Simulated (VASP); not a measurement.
# NbTe2 under strain

Aim: follow the pressure of NbTe2 through compression, expansion and shear. All runs use LDA. Left out of this account: 1 further run (fields: a reference on another mesh). The start is a computed cell from the Materials Project.

Method: LDA; plane waves and PAW (Nb_sv, Te), in VASP 6.6.1.

### Step 1. Starting point

It takes space group P-3m1 (No. 164, trigonal). Conventional cell: a = 3.720 Å, b = 3.720 Å, c = 7.148 Å, α = 90.00°, β = 90.00°, γ = 120.00°. Nearest to Nb lie 6 Te at 2.81 Å. Te has 3 Nb at 2.81 Å nearest. Farther neighbours and most contacts between anions are not listed.

Structure file:

```
Nb Te
1.0
     3.72046    0.00000    0.00000
    -1.86023    3.22202    0.00000
     0.00000    0.00000    7.14827
Nb Te
1 2
Cartesian
  0.0000 0.0000 0.0000
  1.8602 1.0740 5.3300
  0.0000 2.1480 1.8183
```

### Step 2. Bands, cell as listed

The mesh alone shows little of the dispersion and can miss band extrema, so KPOINTS_OPT adds a path through the symmetry points after the self-consistent cycle. LDA, the lowest rung, knows the local density alone.

INCAR reads:

```
SYSTEM = NbTe2
PREC = Accurate
ENCUT = 400
EDIFF = 1E-06
NELM = 100
ISMEAR = -1
SIGMA = 0.05
LREAL = .FALSE.
ALGO = Normal
GGA = CA
NBANDS = 25
LASPH = .TRUE.
LORBIT = 11
LWAVE = .FALSE.
LCHARG = .FALSE.
KPAR = 4
```

POSCAR reads:

```
NbTe2
1.0
    3.7204640793      0.0000000000      0.0000000000
   -1.8602320397      3.2220164065      0.0000000000
    0.0000000000      0.0000000000      7.1482664684
Nb Te
1 2
Direct
    0.0000000000      0.0000000000      0.0000000000
    0.6666666700      0.3333333300      0.7456322300
    0.3333333300      0.6666666700      0.2543677700
```

KPOINTS reads:

```
Automatic mesh
0
Gamma
9 9 4
0 0 0
```

KPOINTS_OPT reads:

```
Line mode
16
Line-mode
Reciprocal
  0.00000000   0.00000000   0.00000000 GAMMA
  0.50000000   0.00000000   0.00000000 M

  0.50000000   0.00000000   0.00000000 M
  0.33333333   0.33333333   0.00000000 K

  0.33333333   0.33333333   0.00000000 K
  0.00000000   0.00000000   0.00000000 GAMMA

  0.00000000   0.00000000   0.00000000 GAMMA
  0.00000000   0.00000000   0.50000000 A

  0.00000000   0.00000000   0.50000000 A
  0.50000000   0.00000000   0.50000000 L

  0.50000000   0.00000000   0.50000000 L
  0.33333333   0.33333333   0.50000000 H

  0.33333333   0.33333333   0.50000000 H
  0.00000000   0.00000000   0.50000000 A

  0.50000000   0.00000000   0.50000000 L
  0.50000000   0.00000000   0.00000000 M

  0.33333333   0.33333333   0.00000000 K
  0.33333333   0.33333333   0.50000000 H
```

PAW data sets: Nb_sv and Te (LDA family, release 64).

On the command line:

```
$ mpirun -np 4 vasp_std
```

Log:

```text
[banner, memory and clock lines left out]
running    4 mpi-ranks, on    1 nodes
 distrk:  each k-point on    1 cores,    4 groups
 distr:  one band on    1 cores,    1 groups

 POSCAR found type information on POSCAR NbTe
 POSCAR found :  2 types and       3 ions
 LDA part: xc-table for (Slater(with rela. corr.)+CA(PZ))
 , standard interpolation
 POSCAR, INCAR and KPOINTS ok, starting setup
 FFT: planning ... GRIDC
 FFT: planning ... GRID_SOFT
 FFT: planning ... GRID
 WAVECAR not read
 entering main loop
       N       E                     dE             d eps       ncg     rms          rms(c)
DAV:   1     0.147122421830E+03    0.14712E+03   -0.94033E+03  2206   0.709E+02
DAV:   2    -0.114781027485E+02   -0.15860E+03   -0.15254E+03  2969   0.240E+02
DAV:   3    -0.204962990476E+02   -0.90182E+01   -0.88719E+01  3300   0.477E+01
DAV:   4    -0.209445703664E+02   -0.44827E+00   -0.44666E+00  3154   0.109E+01
DAV:   5    -0.209560644199E+02   -0.11494E-01   -0.11490E-01  3152   0.168E+00    0.973E+00
DAV:   6    -0.203636803578E+02    0.59238E+00   -0.56346E+00  3226   0.112E+01    0.620E+00
DAV:   7    -0.201111344297E+02    0.25255E+00   -0.17886E+00  3033   0.586E+00    0.299E+00
DAV:   8    -0.200597161354E+02    0.51418E-01   -0.16078E-01  3522   0.239E+00    0.549E-01
DAV:   9    -0.200587001874E+02    0.10159E-02   -0.85232E-03  2612   0.538E-01    0.336E-01
DAV:  10    -0.200585395571E+02    0.16063E-03   -0.70677E-04  3512   0.189E-01    0.128E-01
DAV:  11    -0.200585112717E+02    0.28285E-04   -0.10569E-04  3039   0.735E-02    0.368E-02
DAV:  12    -0.200585122324E+02   -0.96071E-06   -0.21906E-05  3048   0.227E-02    0.146E-02
DAV:  13    -0.200585122311E+02    0.13360E-08   -0.90899E-07  1843   0.551E-03
   1 F= -.20058512E+02 E0= -.20048835E+02  d E =-.193554E-01
 Start KPOINTS_OPT (optional k-point list driver)
k-point batch [1-43\144]
       N       E                     dE             ncg
DAV:   1    -0.216627047484E+04   -0.26001E+05     2278
DAV:   2    -0.856423740050E+04   -0.63980E+04     2956
DAV:   3    -0.893551080332E+04   -0.37127E+03     3284
DAV:   4    -0.895176736076E+04   -0.16257E+02     3009
DAV:   5    -0.895225584193E+04   -0.48848E+00     3102
DAV:   6    -0.895226460243E+04   -0.87605E-02     3137
DAV:   7    -0.895226478944E+04   -0.18702E-03     3034
DAV:   8    -0.895226479216E+04   -0.27141E-05     2391
DAV:   9    -0.895226479242E+04   -0.26068E-06     2036
[...]
k-point batch [130-144\144]
       N       E                     dE             ncg
DAV:   1     0.145683784903E+05   -0.13045E+05      854
DAV:   2     0.126739107008E+05   -0.18945E+04     1033
DAV:   3     0.125757950013E+05   -0.98116E+02     1028
DAV:   4     0.125690219949E+05   -0.67730E+01     1180
DAV:   5     0.125689363728E+05   -0.85622E-01     1003
DAV:   6     0.125689333426E+05   -0.30301E-02     1148
DAV:   7     0.125689333143E+05   -0.28355E-04     1003
DAV:   8     0.125689333135E+05   -0.79747E-06      907
```

Wall time 36 s (4 MPI ranks of Intel Xeon Platinum 8488C (Sapphire Rapids), shared host); peak memory 0.85 GiB; 2.1 min of CPU time.

The logs omit lines about the potential files and the build; timing stands in the text.

Parts of OUTCAR (step 2):

```text
ion  position               nearest neighbor table
   1  0.000  0.000  0.000-   2 2.81   3 2.81   3 2.81   2 2.81   2 2.81   3 2.81
   2  0.667  0.333  0.746-   1 2.81   1 2.81   1 2.81
   3  0.333  0.667  0.254-   1 2.81   1 2.81   1 2.81

  LATTYP: Found a hexagonal cell.
 ALAT       =     3.7204640793
 C/A-ratio  =     1.9213373160

 Subroutine GETGRP returns: Found 12 space group operations
 (whereof 12 operations were pure point group operations)

The static configuration has the point symmetry D_3d.

 Found     43 irreducible k-points:

   k-points           NKPTS =     43   k-points in BZ     NKDIM =     43   number of bands    NBANDS=     25

   dimension x,y,z NGX =    24 NGY =   24 NGZ =   48
   dimension x,y,z NGXF=    48 NGYF=   48 NGZF=   96

   ENCUT  =  400.0 eV  29.40 Ry    5.42 a.u.   6.07  6.07 11.66*2*pi/ulx,y,z

   NELECT =      25.0000    total number of electrons

 k-points in reciprocal lattice and weights: Automatic mesh
   0.00000000  0.00000000  0.00000000       0.003
   0.11111111 -0.00000000  0.00000000       0.019
   0.22222222  0.00000000  0.00000000       0.019
   0.33333333  0.00000000  0.00000000       0.019
   0.44444444  0.00000000  0.00000000       0.019
   0.11111111  0.11111111  0.00000000       0.019
   0.22222222  0.11111111  0.00000000       0.037
   0.33333333  0.11111111  0.00000000       0.037
   0.44444444  0.11111111  0.00000000       0.019
[...]
0.33333333  0.22222222  0.50000000       0.037
   0.33333333  0.33333333  0.50000000       0.006

 average (electrostatic) potential at core
       1 -82.1231       2 -88.1657       3 -88.1657

 E-fermi :   6.9024

 k-point     1 :       0.0000    0.0000    0.0000
  band No.  band energies     occupation
    ...
      9       4.7134      2.00000
     10       6.2567      2.00000
     11       6.4379      1.99982
     12       6.8906      1.11698
     13       6.8906      1.11698
     14       7.8492      0.00000
     15       7.8492      0.00000
     16      10.3845      0.00000
     17      10.3845      0.00000
     18      11.9605      0.00000
    ...

 k-point     2 :       0.1111   -0.0000    0.0000
  band No.  band energies     occupation
    ...
      9       4.7671      2.00000
     10       5.9859      2.00000
     11       6.4020      1.99991
     12       6.5145      1.99915
     13       6.5829      1.99665
     14       7.6770      0.00000
     15       8.1087      0.00000
     16       9.8207      0.00000
     17      10.2848      0.00000
     18      12.5871      0.00000
    ...

 k-point     3 :       0.2222    0.0000    0.0000
  band No.  band energies     occupation
    ...
      9       4.3882      2.00000
     10       4.8161      2.00000
     11       6.0733      2.00000
     12       6.0804      2.00000
     13       6.3882      1.99993
     14       7.7151      0.00000
     15       8.2341      0.00000
     16       9.8466      0.00000
     17      10.2984      0.00000
     18      12.8712      0.00000
    ...

  Total       -2.9346904     -2.9346904     -2.3916099      0.0000000     -0.0000000      0.0000000
  in kB      -54.8715561    -54.8715561    -44.7172740      0.0000000     -0.0000000      0.0000000
  external PRESSURE =     -51.4867954 kB  Pullay stress =       0.0000000 kB

  energy-cutoff  :      400.00
  volume of cell :       85.69
      direct lattice vectors                 reciprocal lattice vectors
     3.720464079  0.000000000  0.000000000     0.268783673  0.155182326  0.000000000
    -1.860232040  3.222016406  0.000000000     0.000000000  0.310364652  0.000000000
     0.000000000  0.000000000  7.148266468     0.000000000  0.000000000  0.139894057

 POSITION                                       TOTAL-FORCE (eV/Angst)
 -----------------------------------------------------------------------------------
      0.00000      0.00000      0.00000         0.000000      0.000000     -0.000000
      1.86023      1.07401      5.32998        -0.000000     -0.000000      0.300079
     -0.00000      2.14801      1.81829         0.000000      0.000000     -0.300079
 -----------------------------------------------------------------------------------
    total drift:                                0.000000      0.000000      0.000000

  FREE ENERGIE OF THE ION-ELECTRON SYSTEM (eV)
  ---------------------------------------------------
  free  energy   TOTEN  =       -20.0585122311 eV

  energy  without entropy=      -20.0391568302  energy(sigma->0) =      -20.04883453

 total charge
# of ion       s       p       d       tot
------------------------------------------
    1        2.148   5.995   2.437  10.580
    2        1.389   1.980   0.051   3.420
    3        1.389   1.980   0.051   3.420
--------------------------------------------------
tot          4.926   9.954   2.539  17.420

[... 3 further parts left out ...]
```

This run has no spin polarisation. Its electron count is odd, so without a moment it is a metal by construction. The k-mesh is coarse for a metal. Spin-orbit coupling is off here; with elements this heavy it splits and shifts levels by tenths of an eV or more. At this level the cell is under a tension of 5.1 GPa, so at these settings it is away from equilibrium.

Numbers from this step:

| Quantity | Value |
| --- | --- |
| SCF cycles | 13 |
| electrons | 25 |
| bands | 25 |
| irreducible k-points | 43 |
| symmetry operations | 12 |
| free energy (TOTEN) | -20.06 eV |
| energy at zero smearing | -20.05 eV |
| Fermi energy | 6.902 eV |
| pressure | -5.149 GPa |
| metallic | yes |

The electronic bands at the labelled points (eV, zero at the Fermi level; # counts the bands kept):

| point | #3 | #4 | #5 | #6 | #7 | #8 | #9 | #10 |
| --- | --- | --- | --- | --- | --- | --- | --- | --- |
| Γ | -2.19 | -0.65 | -0.46 | -0.01 | -0.01 | 0.95 | 0.95 | 3.48 |
| 0.53 of the way | -3.14 | -2.12 | -1.20 | -0.90 | -0.57 | 0.95 | 1.31 | 3.18 |
| M | -3.14 | -2.51 | -2.41 | -0.88 | -0.75 | 1.32 | 1.77 | 2.81 |
| 0.53 of the way | -3.00 | -2.85 | -2.71 | -2.27 | 0.44 | 1.39 | 1.57 | 2.50 |
| K | -4.11 | -2.67 | -2.66 | -2.66 | 1.04 | 1.31 | 1.31 | 2.53 |
| 0.47 of the way | -3.46 | -2.25 | -2.24 | -1.19 | -0.04 | 1.09 | 1.40 | 2.32 |
| Γ | -2.19 | -0.65 | -0.46 | -0.01 | -0.01 | 0.95 | 0.95 | 3.48 |
| 0.53 of the way | -2.18 | -2.00 | -0.01 | -0.01 | 0.25 | 0.87 | 0.87 | 3.63 |
| A | -2.17 | -2.17 | -0.02 | -0.02 | 0.43 | 0.80 | 0.80 | 3.74 |
| 0.47 of the way | -2.67 | -2.12 | -1.77 | -0.82 | -0.26 | 1.44 | 1.45 | 2.31 |
| L | -3.23 | -2.51 | -1.46 | -1.12 | -0.61 | 1.32 | 1.83 | 3.18 |
| 0.53 of the way | -3.13 | -2.90 | -2.43 | -1.87 | -0.02 | 1.23 | 1.54 | 2.61 |
| H | -4.10 | -3.14 | -2.49 | -2.49 | 0.75 | 0.75 | 1.05 | 3.45 |
| 0.47 of the way | -3.01 | -2.32 | -2.10 | -1.57 | 0.31 | 0.63 | 1.80 | 2.25 |
| A | -2.17 | -2.17 | -0.02 | -0.02 | 0.43 | 0.80 | 0.80 | 3.74 |
| jump to L | -3.23 | -2.51 | -1.46 | -1.12 | -0.61 | 1.32 | 1.83 | 3.18 |
| 0.47 of the way | -3.18 | -2.47 | -2.00 | -0.86 | -0.73 | 1.32 | 1.81 | 3.10 |
| M | -3.14 | -2.51 | -2.41 | -0.88 | -0.75 | 1.32 | 1.77 | 2.81 |
| jump to K | -4.11 | -2.67 | -2.66 | -2.66 | 1.04 | 1.31 | 1.31 | 2.53 |
| 0.47 of the way | -4.13 | -2.87 | -2.58 | -2.58 | 1.02 | 1.02 | 1.05 | 2.95 |
| H | -4.10 | -3.14 | -2.49 | -2.49 | 0.75 | 0.75 | 1.05 | 3.45 |

Of the projections kept (Nb, Te), the largest for each band there; the rest of the weight can lie on other orbitals:

| point | #3 | #4 | #5 | #6 | #7 | #8 | #9 | #10 |
| --- | --- | --- | --- | --- | --- | --- | --- | --- |
| Γ | Nb 0.63 | Te 0.97 | Nb 0.88 | Nb 0.95 | Nb 0.95 | Te 0.99 | Te 0.99 | Te 0.58 |
| M | Te 0.52 | Te 0.92 | Nb 0.53 | Te 0.95 | Nb 0.76 | Nb 1.00 | Nb 0.94 | Nb 0.81 |
| K | Te 0.69 | Te 0.92 | Te 0.67 | Te 0.67 | Nb 0.95 | Nb 0.79 | Nb 0.79 | Nb 0.80 |
| Γ | Nb 0.63 | Te 0.97 | Nb 0.88 | Nb 0.95 | Nb 0.95 | Te 0.99 | Te 0.99 | Te 0.58 |
| A | Nb 0.64 | Nb 0.64 | Nb 0.95 | Nb 0.95 | Nb 0.77 | Te 0.99 | Te 0.99 | Te 0.58 |
| L | Te 0.57 | Nb 0.51 | Te 0.93 | Nb 0.84 | Te 0.95 | Nb 1.00 | Nb 0.95 | Nb 0.61 |

Force by atom:

| atom | x (eV/Å) | y (eV/Å) | z (eV/Å) | size |
| --- | --- | --- | --- | --- |
| Nb1 | 0.000 | 0.000 | 0.000 | 0.000 |
| Te2 | 0.000 | 0.000 | 0.300 | 0.300 |
| Te3 | 0.000 | 0.000 | -0.300 | 0.300 |

There is no gap at this level.

(Continued in part 2 of 4.)

[Lines on the potential files, build, host, timing and source positions are cut from VASP's logs without a mark.]

[Logs are printed without paths, hosts, clocks, repeated set-up lines and the standing remarks that a program may print on its own settings, such as how far it seeks lower states.]

[Hosts, paths, dates, database ids (printed as entryN), source tags and the programs' standing remarks are cut or masked in the printed files.]

[A measured line is paired with the nearest computed mode of its activity, which favours agreement.]

[In band tables of VASP the shares of atoms and orbitals are scaled to a sum of 1 inside the atoms' spheres.]
